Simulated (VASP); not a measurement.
Method: PBE GGA, VASP's PBE PAW potentials (set 64) (plane waves; VASP).

VASP input:

### INCAR
```
# general
SYSTEM =CoO
PREC   =Accurate
ENCUT  =350
LREAL  =.False.
LASPH  =.True.

# electronic loop
EDIFF  =1E-6
NELM   =100
ALGO   =Normal
LMAXMIX=4

# smearing
ISMEAR =0
SIGMA  =0.05

# functional
GGA    =PE

# spin
ISPIN  =2
MAGMOM =3.0 -3.0 2*0.0

# ions
ISIF   =2

# output
LWAVE  =.False.
LCHARG =.False.
LORBIT =10
```

### POSCAR
```
CoO
1
    4.2600000000     2.1300000000     2.1300000000
    2.1300000000     4.2600000000     2.1300000000
    2.1300000000     2.1300000000     4.2600000000
Co O
2 2
Direct
  0.0000000000   0.0000000000   0.0000000000
  0.5000000000   0.5000000000   0.5000000000
  0.2500000000   0.2500000000   0.2500000000
  0.7500000000   0.7500000000   0.7500000000
```

File KPOINTS:
```
Automatic mesh
0
gamma
 8 8 8
```

POTCAR, in this order: Co O (PBE.64 set). Program: vasp_std.

At this cut-off the stress carries a Pulay error, which pulls relaxed volumes low.

Question: Predict the energy per atom (σ→0), cell moment, pressure, band gap (on the k-mesh).

Answer: 
- energy per atom (σ→0) = -6.621 eV/atom
- cell moment = 0.00 μB
- band gap (on the k-mesh) = none (metal, semimetal or under 0.01 eV)
- pressure = -194.1 kbar

File OSZICAR:
```
...
DAV:  17    -0.264885490942E+02    0.24420E-03   -0.75503E-04  7794   0.418E-01    0.153E-01
DAV:  18    -0.264883323921E+02    0.21670E-03   -0.10952E-03  7435   0.546E-01    0.876E-02
DAV:  19    -0.264883988285E+02   -0.66436E-04   -0.17984E-04  5974   0.184E-01    0.440E-02
DAV:  20    -0.264883978361E+02    0.99241E-06   -0.13235E-04  7659   0.163E-01    0.137E-02
DAV:  21    -0.264884058245E+02   -0.79883E-05   -0.27485E-05  7552   0.606E-02    0.793E-03
DAV:  22    -0.264884086044E+02   -0.27800E-05   -0.47247E-06  3037   0.264E-02    0.714E-03
DAV:  23    -0.264884091599E+02   -0.55550E-06   -0.20854E-06  2797   0.154E-02
   1 F= -.26488409E+02 E0= -.26484156E+02  d E =-.850548E-02  mag=    -0.0000
```

The compound is CoO in the rock salt, AFM-II order structure. The cell was not relaxed at this level. The k-mesh is coarse (spacing up to 0.31 per Å, 2π included), so the numbers may not be converged in it. The run is one of a series of settings (ENCUT = 350 against the base run), some of them coarse on purpose.
